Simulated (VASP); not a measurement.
Take Na$_{2}$Te (space group Fm-3m), from the solid elements, with no thermal terms, in VASP with PAW potentials, and its formation energy.

Task: One run gives -1.135 eV/atom. Which level is it?
(A) PBEsol
(B) LDA
(C) r2SCAN

Result: C, r2SCAN.  The others give -0.900 (PBEsol), -0.927 (LDA).

Only levels that ran to the end are used. Left out are those held back, those with too coarse a band path, GW runs whose mesh misses a band edge, hybrids' fits of cells that aren't cubic and levels without matching references; a question may draw on a part of the rest.
